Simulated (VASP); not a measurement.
Computed with revPBE GGA, VASP's PBE PAW potentials (set 64) (plane waves; VASP).

The input files of a VASP run:

**INCAR**
```
PREC=Accurate
LCHARG=.False.
ALGO=Normal
EDIFF=1E-7   ! SCF stop (eV)
NELM=100   ! most electronic steps
ENCUT=520
LASPH=.True.   ! aspherical one-centre terms
LWAVE=.False.
LORBIT=11   ! lm-projected
SIGMA=0.05   ! width (eV)
ICHARG=11   ! fixed density
LREAL=.False.
ISMEAR=0
LMAXMIX=4   ! l cut-off of mixed one-centre charges
GGA=RE
SYSTEM=Cd
```

**KPOINTS**
```
k-points along high-symmetry lines
10
Line-mode
Reciprocal
  0.000000   0.000000   0.000000 ! GAMMA
 -0.000000   0.500000   0.000000 ! M

 -0.000000   0.500000   0.000000 ! M
 -0.333333   0.666667   0.000000 ! K

 -0.333333   0.666667   0.000000 ! K
  0.000000   0.000000   0.000000 ! GAMMA

  0.000000   0.000000   0.000000 ! GAMMA
  0.000000   0.000000   0.500000 ! A

  0.000000   0.000000   0.500000 ! A
 -0.000000   0.500000   0.500000 ! L

 -0.000000   0.500000   0.500000 ! L
 -0.333333   0.666667   0.500000 ! H

 -0.333333   0.666667   0.500000 ! H
  0.000000   0.000000   0.500000 ! A

 -0.000000   0.500000   0.500000 ! L
 -0.000000   0.500000   0.000000 ! M

 -0.333333   0.666667   0.500000 ! H
 -0.333333   0.666667   0.000000 ! K
```

### POSCAR
```
Cd
1.0
  1.5217725737  -2.6357877297   0.0000000000
  1.5217725737   2.6357877297   0.0000000000
  0.0000000000   0.0000000000   6.0400349903
Cd
2
Cartesian
  1.5217725737   0.8785976671   1.5100087476
  1.5217725737  -0.8785976671   4.5300262427
```

POTCAR, in this order: Cd (PBE.64 set). Program: vasp_std. Read from the step before: CHGCAR.

The run wrote:

OSZICAR:
```
       N       E                     dE             d eps       ncg     rms          rms(c)
DAV:   1     0.164911707458E+03    0.16491E+03   -0.13296E+04  2880   0.147E+03
DAV:   2     0.368632621083E+01   -0.16123E+03   -0.15721E+03  2968   0.367E+02
DAV:   3     0.150743517538E+00   -0.35356E+01   -0.35306E+01  3456   0.644E+01
DAV:   4     0.146455996623E+00   -0.42875E-02   -0.42875E-02  3376   0.204E+00
DAV:   5     0.146441348995E+00   -0.14648E-04   -0.14648E-04  3552   0.107E-01
DAV:   6     0.146441264706E+00   -0.84289E-07   -0.83966E-07  3432   0.726E-03
   1 F= 0.14644126E+00 E0= 0.14770704E+00  d E =-.253156E-02
```

OUTCAR:
```
 val. band max:        2.4939984388   @ k =   0.0000   0.5000   0.3889

 cond. band min:       2.5433946175   @ k =   0.0000   0.5000   0.3889



 k-point     1 :       0.0000    0.0000    0.0000
  band No.  band energies     occupation
      1      -7.2496      2.00000
      2      -7.1064      2.00000
      3      -6.7544      2.00000
      4      -6.7544      2.00000
      5      -6.7252      2.00000
      6      -6.7252      2.00000
      7      -6.2806      2.00000
      8      -6.2806      2.00000
      9      -6.1334      2.00000
     10      -6.1334      2.00000
     11      -5.7676      2.00000
     12      -1.2511      2.00000
     13      -0.3641      2.00000
     14      10.9950      0.00000
     15      14.9239      0.00000
     16      16.6749      0.00000

 k-point     2 :       0.0000    0.0556    0.0000
  band No.  band energies     occupation
      1      -7.2213      2.00000
      2      -7.0821      2.00000
      3      -6.7646      2.00000
      4      -6.7348      2.00000
      5      -6.7295      2.00000
      6      -6.7008      2.00000
      7      -6.3005      2.00000
      8      -6.2881      2.00000
      9      -6.1652      2.00000
     10      -6.1340      2.00000
     11      -5.7023      2.00000
     12      -1.2034      2.00000
     13      -0.2585      2.00000
     14      11.0882      0.00000
     15      14.9376      0.00000
     16      15.3658      0.00000

 k-point     3 :       0.0000    0.1111    0.0000
  band No.  band energies     occupation
      1      -7.1502      2.00000
      2      -7.0235      2.00000
      3      -6.7894      2.00000
      4      -6.7536      2.00000
      5      -6.6570      2.00000
      6      -6.6300      2.00000
      7      -6.3624      2.00000
      8      -6.3090      2.00000
      9      -6.2473      2.00000
     10      -6.1366      2.00000
     11      -5.4964      2.00000
     12      -1.0554      2.00000
     13       0.0487      2.00000
     14      11.3602      0.00000
...
```

The density is held fixed in this step, so its total energy and stress have no physical meaning.

The crystal is Cd in the hcp structure, a metal: the "val. band max" and "cond. band min" lines give only the highest filled and lowest empty levels among the sampled k-points, not the edges of a band gap. It was relaxed first, which changed the volume by +12 %.
